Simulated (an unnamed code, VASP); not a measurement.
## Cross-check of WS2 (2H-WS2 bilayer, 2H (AA')) between VASP and the unnamed code

One calculation is typed for both programs; each brings its own data sets. How far apart do they land? The cell is taken from a series of runs on this material, whose earlier steps may have relaxed, scaled, displaced or heated it; both programs get it as it stands.

Method: plane waves, with VASP 6.6.1 beside it; r2SCAN with D4, in the unnamed code.

**1. Starting point**

The cell holds 6 atoms: 4 S and 2 W. Its edges and angles: a = 3.172 Å, b = 3.172 Å, c = 27.405 Å, α = 90.0°, β = 90.0°, γ = 120.0°. Vacuum lies along c.

**2. The unnamed code: single point, r2SCAN with D4**

The unnamed code runs on its PAW soft_1 files.

A single point takes one fixed geometry, so differences don't come from the geometry; what else differs is listed under the comparison.

input.yaml reads:

```yaml
crystal:
  lattice:
    - [3.172360121, 0.0, 0.0]
    - [-1.5861800605, 2.7473444547, 0.0]
    - [0.0, 0.0, 27.405441503]
  atoms:
    - { symbol: S, position: [0.3333333333, 0.6666666667, 0.3284019343] }
    - { symbol: W, position: [0.0, 0.0, 0.3853643818] }
    - { symbol: S, position: [0.3333333333, 0.6666666667, 0.4423216148] }
    - { symbol: S, position: [0.0, 0.0, 0.5576783852] }
    - { symbol: W, position: [0.3333333333, 0.6666666667, 0.6146356182] }
    - { symbol: S, position: [0.0, 0.0, 0.6715980657] }
kpoints:
  mp_grid: { grid: [18, 18, 1] }
  band_path:
    path: [[0, 0, 0], [0.5, 0, 0], [0.33333333, 0.33333333, 0], [0, 0, 0]]
    npoints: 16
hamiltonian:
  xc: r2scan
  dispersion: d4
  pseudopotentials: { kind: paw, paw: { folder: soft_1 } }
scf:
  occupations: { method: fermi_dirac, width: 0.05 }
  convergence: { dr2_threshold: 1.0e-10 }
efield:
  axis: 3
  dipole_correction: true
  ramp_position: 0.97
  ramp_width: 0.06
  amplitude: 0
output:
  dos: { projected: true, e_range: [-6, 5] }
  bader: true
  write_potential: true
  write_density: true
  volumetric_format: npy
  elf: true
```

Command:

```sh
$ dft run input.yaml --threads 4 --pin off --max-ram 6144MiB --backend cpu --events-out ev --progress --plain --runs-dir out
```

Numbers of over 12 decimals in the logs are rounded to 6 here.

What it wrote:

```text
Engine: dft, aarch64-unknown-linux-gnu
Pseudopotentials: kind: paw
Pseudopotential: S, paw, valence charge 6, recommended cutoff 500 eV (meta_gga), soft_1/S.paw
Pseudopotential: W, paw, valence charge 14, recommended cutoff 500 eV (meta_gga), soft_1/W.paw
Functional definition: r2SCAN
  parameter k0 = 0.174
  parameter k1 = 0.065
  parameter a1 = 4.9479
  exchange = r2scan_x(k0 = k0, k1 = k1, a1 = a1)
  correlation = r2scan_c
Crystal: 6 atoms, lattice volume = 238.854 Å³
Basis set: ecut = 500 eV, 6045 PW (Γ), exchange–correlation on 96×96×800 points (64 copies of the dense FFT grid, shifted against one another)
Bands: 32, of which v1, the nominal top of the filled ones, is band 26 counted from 1 (25 counted from 0)
Symmetry: 6 space group operations
k-points: 37 of 324 (time reversal used)
Non-local potential: S, projectors of the file, l = 0: 2, l = 1: 2, l = 2: 1
Non-local potential: W, projectors of the file, l = 0: 3, l = 1: 2, l = 2: 2, l = 3: 1
PAW form: soft (Blöchl's): semilocal exchange-correlation on the pseudo side does not see the compensation charge
PAW frozen core: S, regenerated for the run's functional (the file was generated under x = pbe(κ = 0.804, μ = 0.219515), c = pbe(β = 0.066725))
PAW frozen core: W, regenerated for the run's functional (the file was generated under x = pbe(κ = 0.804, μ = 0.219515), c = pbe(β = 0.066725))
PAW one-centre angular grid: S, 302 points (default); XC on 160 Gauss nodes
PAW one-centre angular grid: W, 590 points (default); XC on 160 Gauss nodes
Initial density: superposition of atomic densities (neutral atoms: chi_scale 0, normalization atom)
Initial wavefunctions: pseudopotential atomic-orbital guess
Functional: x = r2scan, c = r2scan; τ floored in thin density (d = 2e-4 eV/Å³)
SCF iter   1: F=—  HF=-24426.127962 eV  |F-HF|=—  |Δ(HF+E_count)|=         —  Δρ=3.04e-2  dr2=2.29e0  dr2_τ=1.81e-1  ethr=3.10e-3  p=0.000 e·Å  D=7.47e-15 V/Å  ΔV_dip=-0.00 eV  dr2_dipole=1.46e-8  V_vac-E_F(+/−)=5.73/5.73 eV  ⟨swp⟩=10.3  Hψ=7213  notcnv=0
efield: sawtooth ramp at fractional position 0.9700 (set: `efield.ramp_position`, or a place that a band, a saddle search or an elastic batch's reference lends), width 0.0600; the density the first Hamiltonian is built on has a dipole p = 0.000 e·Å; the dipole correction subtracts the counter field D = 7.47e-15 V/Å, which shifts the + side's vacuum level by -0.00 eV against the − side's; the planar-averaged density in the ramp window peaks in size at 2.0e-6 e/Å³
preconditioner: auto → Resta (q_TF=auto, 2.116 Å⁻¹)  ε∞=3.5  [insulator: Δε(μ)=1.447 eV  Ē_g=9.135 eV  σ=0.050 eV  W_gap=1.00  n_scr=18 (ndim 8)  ℏωp=14.4 eV  f_vac=0.529  D(μ)=0.00/eV (n_scr^D=0)  ε∞_Penn≈3.5  vacuum switching on, ρ_ref=6.1e-3 e/Å³]
SCF iter   2: F=—  HF=-24425.955139 eV  |F-HF|=—  |Δ(HF+E_count)|=   1.73e-1  Δρ=1.47e-2  dr2=5.62e-1  dr2_τ=5.98e-2  ethr=3.10e-3  p=0.000 e·Å  D=2.27e-5 V/Å  ΔV_dip=-0.00 eV  dr2_dipole=2.09e-8  V_vac-E_F(+/−)=5.57/5.57 eV  ⟨swp⟩=3.1  Hψ=2364  notcnv=0  defer=32
SCF iter   3: F=—  HF=-24425.955213 eV  |F-HF|=—  |Δ(HF+E_count)|=   7.34e-5  Δρ=7.47e-3  dr2=2.12e-1  dr2_τ=2.53e-2  ethr=1.08e-3  p=-0.000 e·Å  D=-2.35e-5 V/Å  ΔV_dip=0.00 eV  dr2_dipole=7.00e-8  V_vac-E_F(+/−)=4.91/4.91 eV  ⟨swp⟩=3.3  Hψ=2049  notcnv=0  defer=32
SCF iter   4: F=—  HF=-24425.938062 eV  |F-HF|=—  |Δ(HF+E_count)|=   1.72e-2  Δρ=2.12e-3  dr2=9.46e-3  dr2_τ=4.73e-4  ethr=4.08e-4  p=0.000 e·Å  D=1.53e-5 V/Å  ΔV_dip=-0.00 eV  dr2_dipole=1.21e-8  V_vac-E_F(+/−)=4.93/4.93 eV  ⟨swp⟩=3.5  Hψ=2568  notcnv=0  defer=35
SCF iter   5: F=—  HF=-24425.941268 eV  |F-HF|=—  |Δ(HF+E_count)|=   3.21e-3  Δρ=3.57e-4  dr2=4.54e-4  dr2_τ=1.20e-5  ethr=1.82e-5  p=-0.000 e·Å  D=-3.15e-5 V/Å  ΔV_dip=0.00 eV  dr2_dipole=9.00e-8  V_vac-E_F(+/−)=4.82/4.82 eV  ⟨swp⟩=2.5  Hψ=2010  notcnv=0  defer=34
SCF iter   6: F=—  HF=-24425.941705 eV  |F-HF|=—  |Δ(HF+E_count)|=   4.37e-4  Δρ=8.77e-5  dr2=4.31e-5  dr2_τ=2.76e-6  ethr=8.74e-7  p=0.000 e·Å  D=8.48e-5 V/Å  ΔV_dip=-0.00 eV  dr2_dipole=5.89e-7  V_vac-E_F(+/−)=4.79/4.79 eV  ⟨swp⟩=2.2  Hψ=2052  notcnv=0  defer=34
SCF iter   7: F=—  HF=-24425.941778 eV  |F-HF|=—  |Δ(HF+E_count)|=   7.30e-5  Δρ=6.19e-5  dr2=7.39e-5  dr2_τ=9.21e-7  ethr=8.29e-8  p=-0.000 e·Å  D=-2.18e-4 V/Å  ΔV_dip=0.01 eV  dr2_dipole=4.06e-6  V_vac-E_F(+/−)=4.77/4.77 eV  ⟨swp⟩=3.3  Hψ=2298  notcnv=0  defer=34
SCF iter   8: F=—  HF=-24425.941774 eV  |F-HF|=—  |Δ(HF+E_count)|=   4.06e-6  Δρ=1.83e-5  dr2=4.15e-6  dr2_τ=1.25e-7  ethr=8.29e-8  p=0.000 e·Å  D=4.82e-5 V/Å  ΔV_dip=-0.00 eV  dr2_dipole=1.67e-7  V_vac-E_F(+/−)=4.77/4.77 eV  ⟨swp⟩=2.0  Hψ=1527  notcnv=0  defer=34
SCF iter   9: F=—  HF=-24425.941721 eV  |F-HF|=—  |Δ(HF+E_count)|=   5.38e-5  Δρ=5.34e-6  dr2=3.07e-7  dr2_τ=4.86e-9  ethr=7.98e-9  p=0.000 e·Å  D=4.25e-7 V/Å  ΔV_dip=-0.00 eV  dr2_dipole=1.48e-10  V_vac-E_F(+/−)=4.77/4.77 eV  ⟨swp⟩=2.2  Hψ=1698  notcnv=0  defer=34
SCF iter  10: F=—  HF=-24425.941721 eV  |F-HF|=—  |Δ(HF+E_count)|=   1.95e-7  Δρ=2.80e-6  dr2=1.39e-7  dr2_τ=2.43e-9  ethr=5.90e-10  p=0.000 e·Å  D=2.28e-5 V/Å  ΔV_dip=-0.00 eV  dr2_dipole=4.58e-8  V_vac-E_F(+/−)=4.77/4.77 eV  ⟨swp⟩=2.6  Hψ=2086  notcnv=0  defer=34
SCF iter  11: F=—  HF=-24425.941721 eV  |F-HF|=—  |Δ(HF+E_count)|=   1.48e-8  Δρ=9.11e-7  dr2=4.98e-9  dr2_τ=2.65e-10  ethr=2.68e-10  p=-0.000 e·Å  D=-4.12e-6 V/Å  ΔV_dip=0.00 eV  dr2_dipole=1.11e-9  V_vac-E_F(+/−)=4.77/4.77 eV  ⟨swp⟩=2.0  Hψ=1507  notcnv=0  defer=34
SCF iter  12: F=—  HF=-24425.941721 eV  |F-HF|=—  |Δ(HF+E_count)|=   1.48e-9  Δρ=2.06e-7  dr2=1.62e-10  dr2_τ=2.93e-11  ethr=9.57e-12  p=-0.000 e·Å  D=-4.45e-7 V/Å  ΔV_dip=0.00 eV  dr2_dipole=1.53e-11  V_vac-E_F(+/−)=4.77/4.77 eV  ⟨swp⟩=2.7  Hψ=2114  notcnv=0  defer=34
SCF iter  13: F=-24425.941721 eV  HF=-24425.941721 eV  |F-HF|=5.09e-11  |Δ(HF+E_count)|=  3.27e-10  Δρ=7.72e-8  dr2=2.64e-11  dr2_τ=2.00e-12  ethr=1.00e-12  p=-0.000 e·Å  D=-5.03e-8 V/Å  ΔV_dip=0.00 eV  dr2_dipole=2.58e-13  V_vac-E_F(+/−)=4.77/4.77 eV  ⟨swp⟩=9.9  Hψ=3837  notcnv=0
SCF 1 converged in 13 iterations: F = -24425.941721 eV  dr2 = 2.64e-11
  greatest PAW one-centre occupation: 1.000 electrons in one spin orbital (limit 2), on the W atom at site 4 (counted from 0), in its partial waves of l = 0
NSCF: frozen V_eff on 49 k-points
efield: sawtooth ramp at fractional position 0.9700 (kept from the solve that this one continues, or follows in the run), width 0.0600; the density the first Hamiltonian is built on has a dipole p = -0.000 e·Å; the dipole correction subtracts the counter field D = -5.03e-8 V/Å, which shifts the + side's vacuum level by +0.00 eV against the − side's; the planar-averaged density in the ramp window peaks in size at 2.1e-6 e/Å³
WARN: The output density's exchange-correlation potential varies sharply where the density is thin. Do not read a vacuum level from v_tot or v_xc, or from such a field of the output density. On a cell that repeats whose density bears no net charge and no dipole along the vacuum's axis use v_es (v_loc + v_h of the components); under efield.dipole_correction with no amplitude use v_es + v_field, which holds any externa [...]
SCF converged after 13 iterations
Free energy (F): -24425.941721 eV
Harris-Foulkes:  -24425.941721 eV  (|F-HF|=5.09e-11)
Internal energy: -24425.941721 eV  (E = F + TS)
E sigma→0 (E₀):  -24425.941721 eV
Entropy (-TS):   -0.000000 eV (-0.000 meV/atom)
Fermi energy:    2.718492 eV
Dipole field:    D = 0.000001 V/Å  (p = 0.000001 e·Å, saw-weighted, corrected)
Work function:   Φ+ = 4.7665 eV   Φ− = 4.7665 eV
Levels:          The Fermi level and band energies are counted from a zero that moves with the ramp; work functions are not
--- Per-component energies (eV) ---
  E_band       = -899.968997
  E_kinetic    = 1269.886380
  E_local      = -45964.007640  (includes V_loc(G=0)·N_el)
  E_nonlocal   = 87.539129
  E_hartree    = 22453.098654
  E_xc         = -838.154054
  E_vxc        = -864.004636  (∫ρ·V_xc dr)
  E_paw        = -19683.394843  (= ΣΔE_a)
  E_vpaw       = -379.250183  (= ΣTr[D̂ρ^β])
  E_aug_tail   = 0.000133  (compensation charges beyond the density's cutoff)
  E_vtau       = 43.670457  (kinetic-family band-sum trace: ∫τ·v_τ [+ j·A + Jᵃ·Aᵃ] dr)
  E_efield     = 0.000000  (sawtooth field / dipole correction)
  E_vefield    = 0.000000  (∫n·V_field dr)
  E_ewald      = 18251.480796
  E_disp       = -0.774901  (pairwise vdW)
  E_core_change = -1.615374  (= ΣΔE_core)
  E_smearing   = -0.000000  (= −TS)
  E_closure    = 0.000000  (closes the sum)
  Σ components = -24425.941721   (vs F -24425.941721, Δ=0.00e0)
--- Band table (eV; the first three rows and the last of 37) ---
  k-point 0: bands = [... 22 lower, -0.1826, -0.1787, 1.3612, 1.9736, 4.6641, 4.6641, 4.6716, 4.6716, ... 2 higher]
  k-point 1: bands = [... 22 lower, -0.1265, 0.1357, 1.3483, 1.9085, 4.6238, 4.6347, 4.6943, 4.7134, ... 2 higher]
  k-point 2: bands = [... 22 lower, -0.0651, 0.3015, 1.2869, 1.6984, 4.3676, 4.4911, 4.5613, 4.5938, ... 2 higher]
  k-point 36: bands = [... 22 lower, -0.9364, -0.9364, 1.5048, 1.5858, 3.5125, 3.5125, 4.8612, 5.4003, ... 2 higher]
--- Bader charges: 6 sites ---
  site symbol  charge [e]  shift [e]
     0      S     -0.7311     0.0061
     1      W      1.4615     0.0121
     2      S     -0.7304     0.0061
     3      S     -0.7304     0.0061
     4      W      1.4615     0.0121
     5      S     -0.7311     0.0061
  estimated error of the sums over rays = 8.1e-4 e
```

Run time: 42 s. Hardware: 4 threads of Arm Neoverse V1, shared host; peak memory 1.1 GiB.

**3. VASP: single point, r2SCAN with D4**

The same cell, functional, mesh and smearing now go to VASP, with its own data sets.

Lines of VASP's logs that name or quote its potential files are left out.

INCAR reads:

```
SYSTEM = WS2
PREC = Accurate
ENCUT = 580
EDIFF = 1E-06
NELM = 120
ISMEAR = -1
SIGMA = 0.05
LREAL = .FALSE.
ALGO = Normal
METAGGA = R2SCAN
IVDW = 13
VDW_S6 = 1
VDW_S8 = 0.6018749
VDW_A1 = 0.51559235
VDW_A2 = 5.77342911
LASPH = .TRUE.
NBANDS = 24
LORBIT = 11
LWAVE = .FALSE.
LCHARG = .FALSE.
ISIF = 2
LDIPOL = .TRUE.
IDIPOL = 3
DIPOL = 0.5 0.5 0.5
LVHAR = .TRUE.
GGA_COMPAT = .FALSE.
EFERMI = MIDGAP
NELMDL = -8
LMIXTAU = .TRUE.
KPAR = 2
```

POSCAR reads:

```
WS2
1.0
    3.1723601210      0.0000000000      0.0000000000
   -1.5861800605      2.7473444547      0.0000000000
    0.0000000000      0.0000000000     27.4054415030
S W
4 2
Direct
    0.3333333333      0.6666666666      0.3284019343
    0.3333333333      0.6666666666      0.4423216148
    0.9999999999      1.0000000000      0.5576783852
    0.9999999999      1.0000000000      0.6715980657
    0.9999999999      1.0000000000      0.3853643818
    0.3333333333      0.6666666666      0.6146356182
```

KPOINTS reads:

```
Automatic mesh
0
Gamma
18 18 1
0 0 0
```

Potentials, in the order of the species: S and W (PBE family, release 64).

Command:

```sh
$ mpirun -np 2 vasp_std
```

What it wrote:

```text
[banner, memory and clock lines left out]
running    2 mpi-ranks, on    1 nodes
 distrk:  each k-point on    1 cores,    2 groups
 distr:  one band on    1 cores,    1 groups

 POSCAR found type information on POSCAR S W
 POSCAR found :  2 types and       6 ions
|                                                                             |
|               ----> ADVICE to this user running VASP <----                  |
|                                                                             |
|     You enforced a specific xc type in the INCAR file but a different       |
|     [... a line on the potential file left out ...]
|     I HOPE YOU KNOW WHAT YOU ARE DOING!                                     |
|                                                                             |

 LDA part: xc-table for (None), standard interpolation
 POSCAR, INCAR and KPOINTS ok, starting setup
 FFT: planning ... GRIDC
 FFT: planning ... GRID_SOFT
 FFT: planning ... GRID
 WAVECAR not read
 entering main loop
       N       E                     dE             d eps       ncg     rms          rms(c)
DAV:   1     0.182613615821E+03    0.18261E+03   -0.14999E+04  1776   0.132E+03
DAV:   2    -0.116449102282E+03   -0.29906E+03   -0.29148E+03  2744   0.258E+02
DAV:   3    -0.146336459359E+03   -0.29887E+02   -0.29634E+02  2336   0.894E+01
DAV:   4    -0.147101524787E+03   -0.76507E+00   -0.76208E+00  2528   0.164E+01
DAV:   5    -0.147125307518E+03   -0.23783E-01   -0.23773E-01  2368   0.273E+00
DAV:   6    -0.147126197983E+03   -0.89046E-03   -0.89025E-03  2576   0.519E-01
DAV:   7    -0.147126237764E+03   -0.39781E-04   -0.39780E-04  2440   0.989E-02
DAV:   8    -0.147126239625E+03   -0.18609E-05   -0.18609E-05  2088   0.185E-02    0.366E+01
DAV:   9    -0.146479551582E+03    0.64669E+00   -0.11922E+01  2472   0.176E+01    0.198E+01
DAV:  10    -0.143732142676E+03    0.27474E+01   -0.48227E+00  2376   0.133E+01    0.966E+00
DAV:  11    -0.144100043745E+03   -0.36790E+00   -0.70668E-01  2440   0.574E+00    0.857E-01
DAV:  12    -0.143770575102E+03    0.32947E+00   -0.11599E-01  2416   0.207E+00    0.641E-01
DAV:  13    -0.143637565217E+03    0.13301E+00   -0.15375E-02  2352   0.936E-01    0.604E-01
DAV:  14    -0.142949031450E+03    0.68853E+00   -0.19562E-02  1896   0.109E+00    0.281E-01
[...]
DAV:  49    -0.140324684170E+03   -0.22560E-04   -0.52023E-06  2256   0.182E-02    0.459E-01
DAV:  50    -0.140324931568E+03   -0.24740E-03   -0.12187E-04  1896   0.113E-01    0.455E-01
DAV:  51    -0.140324707683E+03    0.22389E-03   -0.13454E-04  1872   0.117E-01    0.443E-01
DAV:  52    -0.140324179030E+03    0.52865E-03   -0.56966E-04  1944   0.242E-01    0.422E-01
DAV:  53    -0.140324197722E+03   -0.18692E-04   -0.29054E-03  1864   0.548E-01    0.398E-01
DAV:  54    -0.140324120860E+03    0.76862E-04   -0.10857E-03  1848   0.343E-01    0.407E-01
DAV:  55    -0.140324087265E+03    0.33595E-04   -0.81068E-05  2360   0.817E-02    0.401E-01
DAV:  56    -0.140324086589E+03    0.67597E-06   -0.52850E-06  2160   0.166E-02
   1 F= -.14109741E+03 E0= -.14109741E+03  d E =-.966566E-08
```

[end of part 1 of 2]

[Lines on the potential files, build, host, timing and source positions are cut from VASP's logs without a mark.]

[Logs are printed without paths, hosts, clocks, repeated set-up lines and the standing remarks that a program may print on its own settings, such as how far it seeks lower states.]

[Hosts, paths, dates, database ids (printed as entryN), source tags and the programs' standing remarks are cut or masked in the printed files.]

[VASP runs that did not converge can be left out without a line of their own.]
